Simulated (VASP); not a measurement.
VASP runs on GaAs (space group F-43m) share one base input (PBE GGA, plane waves, VASP's PBE PAW potentials (set 64)) and change the settings named in each case.

POSCAR:
```
GaAs
1
    0.0000000000     2.9346040000     2.9346040000
    2.9346040000     0.0000000000     2.9346040000
    2.9346040000     2.9346040000     0.0000000000
Ga As
1 1
Direct
  0.0000000000   0.0000000000   0.0000000000
  0.2500000000   0.2500000000   0.2500000000
```

File KPOINTS:
```
kpoints
0
gamma
  7 7 7
```

INCAR:
```
! general
SYSTEM   =  GaAs
PREC     =  Accurate
ENCUT    =  300   ! plane-wave cut-off (eV)
LREAL    =  .FALSE.   ! projection in real space or not
LASPH    =  .TRUE.   ! aspherical one-centre terms

! electronic loop
EDIFF    =  1E-6   ! SCF stop (eV)
NELM     =  100
ALGO     =  Normal
LMAXMIX  =  4

! smearing
ISMEAR   =  0
SIGMA    =  0.2

! functional
GGA      =  PE

! ions
ISIF     =  2

! output
LWAVE    =  .FALSE.
LCHARG   =  .FALSE.
```

POTCAR, in this order: Ga_d As (PBE.64 set). Program: vasp_std.

```csv
change,E(σ→0) (eV/atom),pressure (GPa),−TS (eV)
base run,-4.1175,-3.21,-0.0012
"GGA removed, POTCAR Ga_d As (LDA.64 set)",-4.7340,-7.30,-0.0012
"GGA_COMPAT = .FALSE., LNONCOLLINEAR = .TRUE., LSORBIT = .TRUE., MAGMOM = 0.0 0.0 0.0 0.0 0.0 0.0, program vasp_ncl",-4.1266,___,___
KPOINTS 5×5×5 Γ-centred mesh,-4.0935,-2.99,-0.0025
```

Task: Complete the blanks.

Result: 
- GGA_COMPAT = .FALSE., LNONCOLLINEAR = .TRUE., LSORBIT = .TRUE., MAGMOM = 0.0 0.0 0.0 0.0 0.0 0.0, program vasp_ncl, pressure (GPa): -3.23
- GGA_COMPAT = .FALSE., LNONCOLLINEAR = .TRUE., LSORBIT = .TRUE., MAGMOM = 0.0 0.0 0.0 0.0 0.0 0.0, program vasp_ncl, −TS (eV): -0.0010

Energies of different potentials or functionals have different zeros.  At 300 eV the pressure can carry a Pulay error.

Left out are runs that ran out of time, are held back, or changed the cell or the kind of run, fixed moments of cells without a moment, rows past the twelfth, gaps on odd meshes, pressures of charged cells and columns that move by less than the noise.

The structure comes from a computed database's GaAs entry; how it stands against other phases isn't given here. The cell was not relaxed at this level, its lattice was scaled by up to 2.5 %.
